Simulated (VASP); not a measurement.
# H3C2N in VASP: a series of runs, part 2 of 2

VASP 6.6.1. The steps go on from the part before.

### 4 Single point, PBE+D3(BJ)

INCAR

```
SYSTEM = H3C2N
PREC = Accurate ; ENCUT = 520
EDIFF = 1E-6 ; ISMEAR = -1
SIGMA = 0.05 ; LREAL = Auto
LASPH = .True. ; NELM = 80
ALGO = Normal ; ISIF = 2
LWAVE = .False. ; LCHARG = .False.
GGA = PE ; IVDW = 12
NBANDS = 72
```

KPOINTS

```
regular mesh
0
Gamma
  1 1 1
  0 0 0
```

POSCAR

```
H3C2N
1.0
    8.3116590000      0.0000000000      0.0000000000
    0.0000000000      8.3116590000      0.0000000000
    0.0000000000      0.0000000000      8.3116590000
C N H
12 6 18
Direct
    0.9207909035      0.7172575295      0.3805016544
    0.9193952736      0.7667542665      0.5423586314
    0.5570488395      0.5711254516     -0.0241949291
    0.4162466242      0.5869706637     -0.1236455923
    0.5983282038      0.0697454022      0.4207944527
    0.5907123957      0.1330660943      0.5862247236
    0.2707522048      0.4468181382      0.4381195138
    0.4252821248      0.5146385337      0.4060200256
    0.2746142497      0.9971535165      0.9268426436
    0.2740247164      0.9116350899      1.0795317758
    0.9342298571      0.3639947212      0.8521162863
    0.9716712392      0.3103471882      1.0197482837
    0.9282262422      0.8088517587      0.6761706658
    0.2920596237      0.6106602785     -0.1841028368
    0.5796676692      0.1822139238      0.7141053308
    0.5529582000      0.5592505660      0.3640187837
    0.2995671502      0.8452945435      1.1983167259
    1.0064416743      0.2669503164      1.1475206093
    0.8255511926      0.7708809998      0.3123323515
    1.0354611516      0.7672836434      0.3279610003
    0.9188177715      0.5881978556      0.3605778341
    0.6809109950      0.6049333833     -0.0551634758
    0.5260321676      0.6364674008      0.0891879708
    0.5669144993      0.4508847151      0.0341568392
    0.4846084278      0.1025186428      0.3556089103
    0.7046848289      0.1170043189      0.3545020314
    0.6067019833     -0.0615400608      0.4153803711
    0.2129779386      0.4209147656      0.3175659637
    0.2826872469      0.3381875989      0.5187532357
    0.2062524461      0.5402772178      0.5017891133
    0.1557811744      1.0097743423      0.8855031228
    0.3337119581      1.1131592381      0.9303196871
    0.3484262287      0.9370572108      0.8381238932
    0.9947592893      0.4693888428      0.8076005043
    0.9694334188      0.2628476457      0.7815286936
    0.8037504907      0.3744739769      0.8403135884
```

Run with:

```bash
$ cat potpaw_PBE.64/C/POTCAR potpaw_PBE.64/N/POTCAR potpaw_PBE.64/H/POTCAR > POTCAR
$ mpirun -np 1 vasp_gam > vasp.out
```

Run time: 68 s. Hardware: 1 thread of Intel Xeon Platinum 8559C (Emerald Rapids), shared host; peak memory 0.54 GiB.

The run converged. Its results:

```yaml
Free_energy: -221.9337 eV
Pressure: 0.3 GPa
Largest_force: 3.683 eV/Å
Band_gap_on_the_k_mesh: 6.18 eV, direct
Dispersion_energy_per_atom: -0.040 eV
```

Forces in eV/Å, atoms in the order of the input:
```
C    1.578  0.364 -1.491
C   -0.032  0.194  1.735
C   -0.044 -0.555  2.307
C    0.557  0.151 -0.080
C   -0.262  0.517 -0.234
C    0.277 -1.472 -3.365
C   -0.307 -0.658 -0.274
C    2.176  0.178 -0.862
C    0.854 -0.181  0.562
C    0.681  1.208 -1.840
C   -0.511 -0.886  1.696
C   -0.130  1.294 -1.843
N   -0.161 -0.011 -0.185
N   -0.074 -0.224 -0.346
N   -0.220  1.092  2.638
N   -1.090 -0.249  0.637
N   -0.134 -0.944  1.718
N    0.116 -0.312  0.859
H   -0.820  0.258 -0.383
H   -0.483 -0.417  0.115
H   -0.089 -0.364  0.172
H   -0.458  0.290 -0.823
H    0.192  0.300 -0.435
H   -0.165 -0.043 -0.749
H    0.682 -0.081  0.304
H   -0.418  0.090  0.300
H   -0.090 -0.128  0.361
H    0.153 -0.108  1.036
H   -0.212  0.657 -0.694
H   -0.649  0.130  0.338
H   -1.486  0.144 -0.762
H   -0.006  0.630  0.631
H   -0.014 -0.782 -0.299
H    0.473  0.669  0.300
H    0.237 -0.825 -0.960
H   -0.121  0.073 -0.084
```

Stress tensor (GPa, compression positive):
```
-0.18 -0.51  0.17
-0.51  0.38  0.73
 0.17  0.73  0.73
```

Levels at points of the mesh, in eV from the valence-band top:
| k point | band 44 | band 45 | band 46 | band 47 | band 48 | band 49 | band 50 | band 51 | band 52 | band 53 |
| --- | --- | --- | --- | --- | --- | --- | --- | --- | --- | --- |
| (0.00, 0.00, 0.00) | -0.27 | -0.24 | -0.18 | -0.08 | 0.00 | 6.18 | 6.76 | 6.88 | 6.93 | 7.01 |

Caveat: the standard files for N, O and F lose accuracy on very short bonds.

### 5 Single point, PBE+D3(BJ)

INCAR

```
SYSTEM = H3C2N
PREC = Accurate
ENCUT = 520
EDIFF = 1E-6
ISMEAR = -1
SIGMA = 0.05
LREAL = Auto
LASPH = .True.
NELM = 100
ALGO = Fast
ISIF = 2
LWAVE = .False.
LCHARG = .False.
GGA = PE
IVDW = 12
NBANDS = 72
```

KPOINTS

```
Automatic mesh
0
Gamma
  1 1 1
  0 0 0
```

POSCAR

```
H3C2N
1.0
    8.3116590000      0.0000000000      0.0000000000
    0.0000000000      8.3116590000      0.0000000000
    0.0000000000      0.0000000000      8.3116590000
C N H
12 6 18
Direct
    0.9354570489      0.7542537537      0.4102911344
    0.9002534873      0.7562750108      0.5780795386
    0.5801248583      0.5380995539     -0.0249889944
    0.4338243424      0.5690801319     -0.1116022686
    0.6104076214      0.0942772075      0.3735836612
    0.5831928379      0.1274474807      0.5482058395
    0.2543655845      0.4420176526      0.4372291982
    0.4176783480      0.4959779991      0.4011714148
    0.2337319180      0.9732834323      0.9163633879
    0.2524526090      0.9329665714      1.0832374139
    0.9490885033      0.3605898654      0.8605141284
    0.9573660325      0.3190939378      1.0366281870
    0.8860084371      0.7519076516      0.7164754954
    0.3017327828      0.5688515373     -0.1564308642
    0.5641713646      0.1742371770      0.6781558291
    0.5462327076      0.5427676954      0.3672912953
    0.2775137912      0.9039470941      1.2200572714
    0.9577871277      0.2914219652      1.1741217969
    0.8968366003      0.8708490086      0.3535996845
    1.0626518725      0.7599325237      0.3889115278
    0.8927459608      0.6533232415      0.3332427377
    0.6706362713      0.6334595777     -0.0477642309
    0.5596235360      0.5251177894      0.1039263040
    0.6252422050      0.4215524241     -0.0695047764
    0.4937522100      0.1280851392      0.3143536086
    0.7025191962      0.1795911021      0.3285385024
    0.6341934865     -0.0316783930      0.3560179743
    0.1709766967      0.5046044358      0.3598078314
    0.2375578690      0.3090718712      0.4195431983
    0.2316264418      0.4676322741      0.5636299564
    0.1146702481      1.0207950061      0.8883184452
    0.3193345637      1.0609073351      0.8741816766
    0.2435374213      0.8680457175      0.8371373272
    0.9059803825      0.4813238849      0.8392548347
    1.0746711336      0.3616004940      0.8192107015
    0.8743260521      0.2721598660      0.7949315534
```

Run with:

```bash
$ cat potpaw_PBE.64/C/POTCAR potpaw_PBE.64/N/POTCAR potpaw_PBE.64/H/POTCAR > POTCAR
$ mpirun -np 1 vasp_gam > vasp.out
```

It took 63 s on 1 thread of Intel Xeon Platinum 8559C (Emerald Rapids), shared host; peak memory 0.57 GiB.

It converged, with:

```yaml
Free_energy: -222.3121 eV
Pressure: -0.5 GPa
Largest_force: 2.194 eV/Å
Band_gap_on_the_k_mesh: 6.29 eV, direct
Dispersion_energy_per_atom: -0.039 eV
```

Forces in eV/Å, atoms in the order of the input:
```
C   -0.463  0.996 -1.785
C    0.180 -0.632 -0.492
C    0.926  0.086 -0.649
C   -0.064 -0.501  0.968
C   -1.221  1.466  1.084
C    0.522  0.012 -1.828
C    0.685 -0.915  0.127
C    0.313  0.011 -0.251
C   -0.666 -0.383 -0.750
C    0.554 -0.252  1.720
C    0.699 -1.020  1.254
C   -0.537  0.613 -1.381
N   -0.337  0.102  1.040
N   -0.654  0.327 -0.787
N   -0.186  0.041  0.904
N   -0.587 -0.274  0.288
N   -0.448  0.245 -1.551
N    0.089 -0.090  0.001
H   -0.135 -0.664  0.257
H    1.076 -0.019  0.206
H   -0.370  0.249  0.791
H   -0.132 -0.306  0.071
H   -0.189  0.212  0.227
H    0.124  0.157 -0.021
H    0.631 -0.444  0.117
H    0.026 -0.508  0.110
H    0.230 -0.523 -0.323
H   -0.416  0.211 -0.265
H    0.259  0.737 -0.062
H   -0.215  0.189  0.300
H   -0.360  0.148  0.293
H    0.690  0.495  0.030
H    0.174 -0.260  0.237
H   -0.337  0.513  0.174
H   -0.067 -0.171 -0.230
H    0.206  0.152  0.174
```

Stress tensor (GPa, compression positive):
```
 0.42 -0.65 -0.21
-0.65 -0.81  0.27
-0.21  0.27 -1.00
```

Levels at points of the mesh, in eV from the valence-band top:
```csv
k point,band 45,band 46,band 47,band 48,band 49,band 50,band 51,band 52
"(0.00, 0.00, 0.00)",-0.22,-0.16,-0.10,0.00,6.29,6.79,6.90,6.95
```

Caveat: the standard files for N, O and F lose accuracy on very short bonds. As with any semilocal functional, this PBE gap is likely too small.
